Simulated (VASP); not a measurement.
VASP input:

INCAR:
```
SYSTEM = PbO
PREC = Accurate
ENCUT = 520
EDIFF = 1E-6
NELM = 100
ALGO = Normal
LREAL = .FALSE.
LASPH = .TRUE.
ISMEAR = 0
SIGMA = 0.05
GGA = PE
LMAXMIX = 4
LWAVE = .FALSE.
LCHARG = .FALSE.
ISIF = 2
```

**POSCAR**
```
PbO
1
    4.0596000000     0.0000000000     0.0000000000
    0.0000000000     4.0596000000     0.0000000000
    0.0000000000     0.0000000000     5.1204000000
Pb O
2 2
Cartesian
  0.5000000000   0.0000000000   0.7650000000
  0.0000000000   0.5000000000   0.2350000000
  0.5000000000   0.5000000000   0.0000000000
  0.0000000000   0.0000000000   0.0000000000
```

File KPOINTS:
```
Automatic mesh
0
Gamma
4 4 4
0 0 0
```

POTCAR, in this order: Pb_d O (PBE.64 set). Program: vasp_std.

The resulting files:

### standard output
```
...
|           W WW W  AAAAAA  RRRRR   N  N N  II  N  N N  G  GGG   !            |
|           WW  WW  A    A  R   R   N   NN  II  N   NN  G    G                |
|           W    W  A    A  R    R  N    N  II  N    N   GGGG   !!!           |
|                                                                             |
|     The distance between some ions is very small. Please check the          |
|     nearest-neighbor list in the OUTCAR file.                               |
|     I HOPE YOU KNOW WHAT YOU ARE DOING!                                     |
|                                                                             |
 -----------------------------------------------------------------------------

 POSCAR, INCAR and KPOINTS ok, starting setup
 WAVECAR not read
 entering main loop
       N       E                     dE             d eps       ncg     rms          rms(c)
DAV:   1     0.254857233831E+04    0.25486E+04   -0.30896E+04  1632   0.328E+03
DAV:   2     0.178229631460E+04   -0.76628E+03   -0.75521E+03  1368   0.955E+02
DAV:   3     0.160414218897E+04   -0.17815E+03   -0.17671E+03  1352   0.373E+02
DAV:   4     0.158113210258E+04   -0.23010E+02   -0.22633E+02  1440   0.133E+02
DAV:   5     0.157573993172E+04   -0.53922E+01   -0.52346E+01  1560   0.463E+01    0.206E+02
DAV:   6     0.168661914546E+04    0.11088E+03   -0.12924E+02  1760   0.278E+02    0.101E+02
DAV:   7     0.170399792168E+04    0.17379E+02   -0.18509E+02  1936   0.242E+02    0.139E+01
DAV:   8     0.170452189322E+04    0.52397E+00   -0.34643E+01  1592   0.946E+01    0.964E+00
DAV:   9     0.170447105769E+04   -0.50836E-01   -0.69393E+00  1592   0.336E+01    0.620E+00
DAV:  10     0.170438904866E+04   -0.82009E-01   -0.17792E+00  1608   0.204E+01    0.168E+00
DAV:  11     0.170434874739E+04   -0.40301E-01   -0.48834E-01  1384   0.496E+00    0.423E-01
DAV:  12     0.170432851252E+04   -0.20235E-01   -0.23163E-01  1696   0.295E+00    0.319E-01
DAV:  13     0.170431542089E+04   -0.13092E-01   -0.13270E-01  1440   0.162E+00    0.235E-01
DAV:  14     0.170430410885E+04   -0.11312E-01   -0.11500E-01  1584   0.162E+00    0.154E-01
DAV:  15     0.170429639450E+04   -0.77144E-02   -0.77562E-02  1616   0.934E-01    0.999E-02
DAV:  16     0.170429297145E+04   -0.34230E-02   -0.34067E-02  1232   0.584E-01    0.104E-01
DAV:  17     0.170429052743E+04   -0.24440E-02   -0.24237E-02  1192   0.434E-01    0.136E-01
DAV:  18     0.170428876096E+04   -0.17665E-02   -0.17811E-02  1800   0.455E-01    0.103E-01
DAV:  19     0.170428603195E+04   -0.27290E-02   -0.27440E-02  1616   0.351E-01    0.923E-02
DAV:  20     0.170428524091E+04   -0.79104E-03   -0.78893E-03  1064   0.193E-01    0.907E-02
DAV:  21     0.170428478490E+04   -0.45601E-03   -0.45475E-03   896   0.125E-01    0.923E-02
DAV:  22     0.170428444295E+04   -0.34195E-03   -0.34340E-03   896   0.117E-01    0.894E-02
DAV:  23     0.170428417467E+04   -0.26828E-03   -0.27203E-03   904   0.923E-02    0.853E-02
DAV:  24     0.170428396933E+04   -0.20534E-03   -0.22314E-03  1672   0.132E-01    0.981E-02
DAV:  25     0.170428379855E+04   -0.17078E-03   -0.17213E-03  1096   0.758E-02    0.984E-02
DAV:  26     0.170428365855E+04   -0.14000E-03   -0.13864E-03   912   0.761E-02    0.808E-02
DAV:  27     0.170428354862E+04   -0.10993E-03   -0.11051E-03   912   0.600E-02    0.771E-02
DAV:  28     0.170428345904E+04   -0.89578E-04   -0.90119E-04  1160   0.600E-02    0.791E-02
DAV:  29     0.170428338705E+04   -0.71998E-04   -0.71744E-04   920   0.416E-02    0.774E-02
DAV:  30     0.170428332958E+04   -0.57465E-04   -0.57471E-04   912   0.386E-02    0.768E-02
DAV:  31     0.170428328278E+04   -0.46805E-04   -0.46608E-04   920   0.313E-02    0.736E-02
DAV:  32     0.170428324452E+04   -0.38257E-04   -0.37748E-04   920   0.361E-02    0.642E-02
DAV:  33     0.170428321347E+04   -0.31046E-04   -0.30777E-04   920   0.318E-02    0.593E-02
DAV:  34     0.170428318871E+04   -0.24762E-04   -0.23817E-04   912   0.338E-02    0.484E-02
DAV:  35     0.170428316838E+04   -0.20332E-04   -0.19024E-04   912   0.291E-02    0.353E-02
DAV:  36     0.170428315269E+04   -0.15687E-04   -0.15429E-04   976   0.318E-02    0.220E-02
DAV:  37     0.170428314055E+04   -0.12142E-04   -0.12033E-04   896   0.221E-02    0.201E-02
DAV:  38     0.170428313057E+04   -0.99757E-05   -0.99503E-05   888   0.193E-02    0.187E-02
DAV:  39     0.170428312190E+04   -0.86710E-05   -0.83601E-05   896   0.163E-02    0.139E-02
DAV:  40     0.170428311490E+04   -0.70037E-05   -0.67035E-05   888   0.161E-02    0.104E-02
DAV:  41     0.170428310928E+04   -0.56200E-05   -0.54084E-05   872   0.123E-02    0.794E-03
DAV:  42     0.170428310467E+04   -0.46107E-05   -0.44396E-05   840   0.115E-02    0.674E-03
DAV:  43     0.170428308860E+04   -0.16067E-04   -0.15983E-04   848   0.884E-03    0.539E-03
DAV:  44     0.170428308691E+04   -0.16883E-05   -0.16402E-05   824   0.587E-03    0.487E-03
DAV:  45     0.170428308634E+04   -0.57631E-06   -0.57469E-06   808   0.399E-03
   1 F= 0.17042831E+04 E0= 0.17042851E+04  d E =-.394363E-02
```

**OUTCAR**
```
------------------------ aborting loop because EDIFF is reached ----------------------------------------
  FORCE on cell =-STRESS in cart. coord.  units (eV):
  Direction    XX          YY          ZZ          XY          YZ          ZX
  --------------------------------------------------------------------------------------
  Total     1910.3925771   1910.3925771   1523.1918769   -268.6791359     50.4144614    -50.4131719
  in kB    36271.2754792  36271.2754792  28919.7690754  -5101.2211152    957.1837946   -957.1593123
  external PRESSURE =   33820.7733446 kB  Pullay stress =       0.0000000 kB
  volume of cell :       84.39
      direct lattice vectors                 reciprocal lattice vectors
     4.059600000  0.000000000  0.000000000     0.246329688  0.000000000  0.000000000
     0.000000000  4.059600000  0.000000000     0.000000000  0.246329688  0.000000000
     0.000000000  0.000000000  5.120400000     0.000000000  0.000000000  0.195297242
 POSITION                                       TOTAL-FORCE (eV/Angst)
 -----------------------------------------------------------------------------------
      0.50000      0.00000      0.76500       975.112773   -975.112773   1482.127963
      0.00000      0.50000      0.23500     -3389.425281   3389.425281   1683.128813
      0.50000      0.50000      0.00000      2851.996299    437.683791  -1582.628388
      0.00000      0.00000      0.00000      -437.683791  -2851.996299  -1582.628388
 -----------------------------------------------------------------------------------
    total drift:                               -0.000581      0.000912     -0.002299
  FREE ENERGIE OF THE ION-ELECTRON SYSTEM (eV)
  ---------------------------------------------------
  free  energy   TOTEN  =      1704.2830863360 eV

  energy  without entropy=     1704.2870299642  energy(sigma->0) =     1704.28505815
```
(Selected blocks of OUTCAR.)

From input and log, find the fault in this run and mend it.

The cause: fractional coordinates stand under the word Cartesian. The run ends without an error. Against the sound run, the energy per atom (σ→0) increases by 431.442 eV/atom; the pressure goes up by 3382.23 GPa; the largest force goes up by 5079.985 eV/Å; the band gap drops by 1.35 eV. To mend it, correct POSCAR.
### POSCAR
```
PbO
1
    4.0596000000     0.0000000000     0.0000000000
    0.0000000000     4.0596000000     0.0000000000
    0.0000000000     0.0000000000     5.1204000000
Pb O
2 2
Direct
  0.5000000000   0.0000000000   0.7650000000
  0.0000000000   0.5000000000   0.2350000000
  0.5000000000   0.5000000000   0.0000000000
  0.0000000000   0.0000000000   0.0000000000
```
The mended run (PBE GGA, plane waves, VASP's PBE PAW potentials (set 64)) converges, and its OSZICAR ends with
```
   1 F= -.21482684E+02 E0= -.21482684E+02  d E =-.266464E-12
```

The compound is PbO in the litharge structure. The cell was not relaxed at this level.
